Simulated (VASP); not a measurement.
Level of theory: PBE GGA, VASP's PBE PAW potentials (set 64) (plane waves; VASP 6.6.1).

A VASP calculation is set up with these files.

**INCAR**
```
# general
SYSTEM   =  Tl
PREC     =  Accurate
ENCUT    =  400
LREAL    =  .FALSE.
LASPH    =  .TRUE.

# electronic loop
EDIFF    =  1E-6
NELM     =  100
ALGO     =  Normal
LMAXMIX  =  4

# smearing
ISMEAR   =  1
SIGMA    =  0.1

# functional
GGA      =  PE

# ions
IBRION   =  2
NSW      =  40
ISIF     =  2
EDIFFG   =  -0.01

# output
LWAVE    =  .FALSE.
LCHARG   =  .FALSE.
```

**POSCAR**
```
Tl
1
    1.7646000000    -3.0563770000     0.0000000000
    1.7646000000     3.0563770000     0.0000000000
    0.0000000000     0.0000000000     5.6304000000
Tl
2
Direct
  0.3591554209   0.7088486593   0.2500000000
  0.6666670000   0.3333330000   0.7500000000
```

### KPOINTS
```
Automatic mesh
0
Gamma
9 9 5
0 0 0
```

POTCAR, in this order: Tl_d (PBE.64 set). Program: vasp_std.

The resulting files:

**OUTCAR**
```
 ion  position               nearest neighbor table
   1  0.359  0.709  0.250-   2 3.40   2 3.40   2 3.51   2 3.51   2 3.52   2 3.52
   2  0.667  0.333  0.750-   1 3.40   1 3.40   1 3.51   1 3.51   1 3.52   1 3.52
  LATTYP: Found a hexagonal cell.
 ALAT       =     3.5292001255
 C/A-ratio  =     1.5953756658
 Subroutine PRICEL returns:
 Original cell was already a primitive cell.
 Subroutine GETGRP returns: Found  4 space group operations
The static configuration has the point symmetry C_1 .
 The point group associated with its full space group is C_2h.
The dynamic configuration has the point symmetry C_1 .
 Subroutine INISYM returns: Found  4 space group operations
 Subroutine IBZKPT returns following result:
 Found    123 irreducible k-points:

 Following reciprocal coordinates:
            Coordinates               Weight
  0.000000  0.000000  0.000000      1.000000
  0.111111 -0.000000  0.000000      2.000000
 -0.000000  0.111111  0.000000      2.000000
 -0.111111  0.111111  0.000000      2.000000
  0.222222 -0.000000  0.000000      2.000000
 -0.000000  0.222222  0.000000      2.000000
 -0.222222  0.222222  0.000000      2.000000
...
```

OSZICAR:
```
       N       E                     dE             d eps       ncg     rms          rms(c)
DAV:   1     0.107016718175E+03    0.10702E+03   -0.12628E+04  4286   0.117E+03
DAV:   2    -0.267237137572E+01   -0.10969E+03   -0.10848E+03  4427   0.257E+02
DAV:   3    -0.445742648771E+01   -0.17851E+01   -0.17689E+01  4916   0.295E+01
DAV:   4    -0.446803935141E+01   -0.10613E-01   -0.10605E-01  4618   0.236E+00
DAV:   5    -0.446816051227E+01   -0.12116E-03   -0.12116E-03  4812   0.256E-01    0.256E+00
DAV:   6    -0.442991143659E+01    0.38249E-01   -0.75890E-02  4367   0.229E+00    0.182E+00
DAV:   7    -0.442340507337E+01    0.65064E-02   -0.32630E-02  4307   0.150E+00    0.663E-01
DAV:   8    -0.442297250482E+01    0.43257E-03   -0.22733E-03  4297   0.386E-01    0.338E-02
DAV:   9    -0.442297857676E+01   -0.60719E-05   -0.15089E-05  4937   0.364E-02    0.118E-02
DAV:  10    -0.442298430583E+01   -0.57291E-05   -0.55811E-06  3342   0.214E-02    0.136E-03
DAV:  11    -0.442298450674E+01   -0.20092E-06   -0.37709E-07  2212   0.576E-03
   1 F= -.44229845E+01 E0= -.44224638E+01  d E =-.442298E+01
       N       E                     dE             d eps       ncg     rms          rms(c)
DAV:   1    -0.442306481276E+01   -0.80507E-04   -0.42235E-02  4209   0.130E+00    0.982E-03
DAV:   2    -0.442309961062E+01   -0.34798E-04   -0.34736E-04  4360   0.189E-01    0.268E-03
DAV:   3    -0.442310005067E+01   -0.44004E-06   -0.43890E-06  4288   0.167E-02
   2 F= -.44231001E+01 E0= -.44225871E+01  d E =-.115544E-03
       N       E                     dE             d eps       ncg     rms          rms(c)
DAV:   1    -0.442310516819E+01   -0.55576E-05   -0.38016E-01  4195   0.389E+00    0.285E-02
DAV:   2    -0.442341822102E+01   -0.31305E-03   -0.31279E-03  4357   0.567E-01    0.873E-03
DAV:   3    -0.442342214858E+01   -0.39276E-05   -0.39624E-05  4567   0.500E-02    0.875E-03
DAV:   4    -0.442342222295E+01   -0.74372E-07   -0.70821E-07  2374   0.872E-03
   3 F= -.44234222E+01 E0= -.44229270E+01  d E =-.437716E-03
       N       E                     dE             d eps       ncg     rms          rms(c)
DAV:   1    -0.442269257379E+01    0.72957E-03   -0.15213E+00  4195   0.779E+00    0.597E-02
DAV:   2    -0.442394355543E+01   -0.12510E-02   -0.12490E-02  4349   0.113E+00    0.160E-02
DAV:   3    -0.442395930160E+01   -0.15746E-04   -0.15817E-04  4571   0.100E-01    0.161E-02
DAV:   4    -0.442395962299E+01   -0.32140E-06   -0.29936E-06  3737   0.172E-02
   4 F= -.44239596E+01 E0= -.44234755E+01  d E =-.975116E-03
       N       E                     dE             d eps       ncg     rms          rms(c)
DAV:   1    -0.441959983704E+01    0.43595E-02   -0.60914E+00  4195   0.156E+01    0.119E-01
DAV:   2    -0.442458516258E+01   -0.49853E-02   -0.49777E-02  4342   0.226E+00    0.320E-02
DAV:   3    -0.442464800506E+01   -0.62842E-04   -0.63135E-04  4578   0.200E-01    0.321E-02
DAV:   4    -0.442464932378E+01   -0.13187E-05   -0.12388E-05  4538   0.344E-02    0.154E-02
DAV:   5    -0.442465015714E+01   -0.83336E-06   -0.34156E-06  3304   0.140E-02
   5 F= -.44246502E+01 E0= -.44241123E+01  d E =-.166565E-02
       N       E                     dE             d eps       ncg     rms          rms(c)
DAV:   1    -0.440497637264E+01    0.19673E-01   -0.24459E+01  4195   0.314E+01    0.233E-01
DAV:   2    -0.442461498239E+01   -0.19639E-01   -0.19612E-01  4336   0.450E+00    0.667E-02
DAV:   3    -0.442486166746E+01   -0.24669E-03   -0.24887E-03  4591   0.400E-01    0.663E-02
DAV:   4    -0.442486588990E+01   -0.42224E-05   -0.48391E-05  4543   0.684E-02    0.343E-02
DAV:   5    -0.442486933682E+01   -0.34469E-05   -0.17048E-05  4453   0.312E-02    0.103E-02
DAV:   6    -0.442486938060E+01   -0.43774E-07   -0.93085E-07  2229   0.703E-03
   6 F= -.44248694E+01 E0= -.44242871E+01  d E =-.188487E-02
```

### OUTCAR
```
------------------------ aborting loop because EDIFF is reached ----------------------------------------
  FORCE on cell =-STRESS in cart. coord.  units (eV):
  Direction    XX          YY          ZZ          XY          YZ          ZX
  --------------------------------------------------------------------------------------
  Total        0.2465361      0.3283850      0.6133752     -0.0228323      0.0000000      0.0000000
  in kB        6.5038227      8.6630635     16.1813358     -0.6023354      0.0000000      0.0000000
  external PRESSURE =      10.4494073 kB  Pullay stress =       0.0000000 kB
  volume of cell :       60.73
      direct lattice vectors                 reciprocal lattice vectors
     1.764600000 -3.056377000  0.000000000     0.283350334 -0.163592384  0.000000000
     1.764600000  3.056377000  0.000000000     0.283350334  0.163592384  0.000000000
     0.000000000  0.000000000  5.630400000     0.000000000  0.000000000  0.177607275
 POSITION                                       TOTAL-FORCE (eV/Angst)
 -----------------------------------------------------------------------------------
      1.81792      1.02915      1.40760         0.001470      0.005236     -0.000000
      1.83128     -0.97915      4.22280        -0.001470     -0.005236      0.000000
 -----------------------------------------------------------------------------------
    total drift:                               -0.000030      0.000023     -0.000000
  FREE ENERGIE OF THE ION-ELECTRON SYSTEM (eV)
  ---------------------------------------------------
  free  energy   TOTEN  =        -4.4248693806 eV

  energy  without entropy=       -4.4231224813  energy(sigma->0) =       -4.42428708

 reached required accuracy - stopping structural energy minimisation
```
(Selected blocks of OUTCAR.)

File CONTCAR:
```
Tl
   1.00000000000000
     1.7645999999999999   -3.0563769999999999    0.0000000000000000
     1.7645999999999999    3.0563769999999999    0.0000000000000000
     0.0000000000000000    0.0000000000000000    5.6303999999999998
  Tl
     2
Direct
     0.3467474135778466    0.6834682043701648    0.2500000000000000
     0.6790750073221525    0.3587134549298412    0.7500000000000000
```

The compound is Tl in the hcp structure. In the starting cell atoms are displaced from their ideal sites. This run relaxes the ions in a fixed cell. Symmetry was kept, so distortions that lower it aren't found.
